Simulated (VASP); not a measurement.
These are PBE GGA with D4 dispersion, VASP's PBE PAW potentials (set 64) (plane waves; VASP) values and carry that method's errors.

The input files of a VASP run:

### KPOINTS
```
Regular mesh
0
gamma
 16 16 16
```

### INCAR
```
# general
SYSTEM   =  NbC
PREC     =  Accurate
ENCUT    =  520
LREAL    =  .FALSE.
LASPH    =  .TRUE.   # aspherical one-centre terms

# electronic loop
EDIFF    =  1E-7   # SCF stop (eV)
NELM     =  100
ALGO     =  Normal
LMAXMIX  =  4   # l cut-off of mixed one-centre charges

# smearing
ISMEAR   =  -5   # tetrahedra, Bloechl

# functional
GGA      =  PE   # PBE
IVDW     =  13   # D4

# ions
ISIF     =  2   # forces and stress, cell fixed

# output
LWAVE    =  .FALSE.
LCHARG   =  .TRUE.
LORBIT   =  11
NEDOS    =  601
```

### POSCAR
```
NbC
4.4576230
  0.0000000000   0.5000000546   0.5000000546
  0.5000000546   0.0000000000   0.5000000546
  0.5000000546   0.5000000546   0.0000000000
Nb C
1 1
Cart
  0.0000000000   0.0000000000   0.0000000000
  0.5000000546   0.5000000546   0.5000000546
```

POTCAR, in this order: Nb_sv C (PBE.64 set). Program: vasp_std.

Output of the run:

### OSZICAR
```
       N       E                     dE             d eps       ncg     rms          rms(c)
DAV:   1     0.148553063359E+03    0.14855E+03   -0.92409E+03  3488   0.142E+03
DAV:   2    -0.147694284954E+02   -0.16332E+03   -0.15656E+03  3936   0.492E+02
DAV:   3    -0.237054995372E+02   -0.89361E+01   -0.86275E+01  5004   0.941E+01
DAV:   4    -0.242792640785E+02   -0.57376E+00   -0.56997E+00  5328   0.240E+01
DAV:   5    -0.243048754545E+02   -0.25611E-01   -0.25629E-01  5384   0.393E+00    0.132E+01
DAV:   6    -0.206590387274E+02    0.36458E+01   -0.19101E+01  5368   0.386E+01    0.392E+00
DAV:   7    -0.205414353658E+02    0.11760E+00   -0.73419E-01  4952   0.916E+00    0.235E+00
DAV:   8    -0.205397346640E+02    0.17007E-02   -0.10996E-01  4928   0.372E+00    0.646E-01
DAV:   9    -0.205376604646E+02    0.20742E-02   -0.19213E-02  4760   0.115E+00    0.306E-01
DAV:  10    -0.205380002296E+02   -0.33977E-03   -0.13762E-03  5376   0.462E-01    0.101E-01
DAV:  11    -0.205379057036E+02    0.94526E-04   -0.42752E-04  4380   0.154E-01    0.228E-02
DAV:  12    -0.205379097581E+02   -0.40545E-05   -0.30799E-05  5200   0.827E-02    0.818E-03
DAV:  13    -0.205379081152E+02    0.16429E-05   -0.10164E-06  5400   0.103E-02    0.553E-03
DAV:  14    -0.205379084635E+02   -0.34835E-06   -0.54463E-07  4308   0.134E-02    0.391E-03
DAV:  15    -0.205379082129E+02    0.25063E-06   -0.31394E-08  2376   0.347E-03    0.896E-04
DAV:  16    -0.205379081939E+02    0.18962E-07   -0.69104E-09  2176   0.134E-03
   1 F= -.21214911E+02 E0= -.21214911E+02  d E =0.000000E+00
```

File OUTCAR:
```
------------------------ aborting loop because EDIFF is reached ----------------------------------------
  Edisp (eV):   -0.67700
  FORCE on cell =-STRESS in cart. coord.  units (eV):
  Direction    XX          YY          ZZ          XY          YZ          ZX
  --------------------------------------------------------------------------------------
  Total       0.00236     0.00236     0.00236     0.00000     0.00000    -0.00000
  in kB       0.17097     0.17097     0.17097     0.00000     0.00000    -0.00000
  external pressure =        0.17 kB  Pullay stress =        0.00 kB
  volume of cell :       22.14
      direct lattice vectors                 reciprocal lattice vectors
     0.000000000  2.228811744  2.228811744    -0.224334784  0.224334784  0.224334784
     2.228811744  0.000000000  2.228811744     0.224334784 -0.224334784  0.224334784
     2.228811744  2.228811744  0.000000000     0.224334784  0.224334784 -0.224334784
  FREE ENERGIE OF THE ION-ELECTRON SYSTEM (eV)
  ---------------------------------------------------
  free  energy   TOTEN  =       -21.2149107253 eV

  energy  without entropy=      -21.2149107253  energy(sigma->0) =      -21.21491073

 total charge

# of ion       s       p       d       tot
------------------------------------------
    1        2.168   6.086   2.401  10.655
    2        0.882   1.542   0.000   2.423
--------------------------------------------------
tot          3.050   7.628   2.401  13.078
```
(Selected blocks of OUTCAR.)

**OUTCAR**
```
 val. band max:       12.9204668653   @ k =   0.0625   0.0625   0.0000

 cond. band min:      12.7317926636   @ k =   0.1875   0.0625   0.0000


 Fermi energy:        12.7301012788

 k-point     1 :       0.0000    0.0000    0.0000
  band No.  band energies     occupation
      1     -43.0497      2.00000
      2     -18.7496      2.00000
      3     -18.7496      2.00000
      4     -18.7496      2.00000
      5      -0.7986      2.00000
      6      11.3758      2.00000
      7      11.3758      2.00000
      8      11.3758      2.00000
      9      12.4652      2.00000
     10      12.4652      1.95680
     11      12.4652      2.86090
     12      13.0584      0.00000

 k-point     2 :       0.0625    0.0000    0.0000
  band No.  band energies     occupation
      1     -43.0455      2.00000
      2     -18.7847      2.00000
      3     -18.7528      2.00000
      4     -18.7528      2.00000
      5      -0.6978      2.00000
      6      10.9073      2.00000
      7      11.2029      2.00000
      8      11.2029      2.00000
      9      11.8894      2.00000
     10      11.8894      2.08861
     11      12.7382      0.23751
     12      14.0059      0.00000

 k-point     3 :       0.1250    0.0000    0.0000
  band No.  band energies     occupation
      1     -43.0336      2.00000
      2     -18.8838      2.00000
      3     -18.7620      2.00000
      4     -18.7620      2.00000
      5      -0.4050      2.00000
      6      10.0145      2.00000
      7      10.4059      2.00000
      8      10.4059      2.00000
      9      11.9717      2.00000
     10      11.9717      2.00010
     11      13.1204      0.00000
     12      15.3054      0.00000

 k-point     4 :       0.1875    0.0000    0.0000
  band No.  band energies     occupation
      1     -43.0158      2.00000
      2     -19.0293      2.00000
      3     -18.7758      2.00000
      4     -18.7758      2.00000
      5       0.0536      2.00000
      6       9.0111      2.00000
...
```

For a metal the tetrahedron method with Blöchl corrections gives inexact stress and forces.

The compound is NbC in the rock salt structure. It was relaxed first. The electron count is odd and the run is not spin-polarised, which forces a metal.
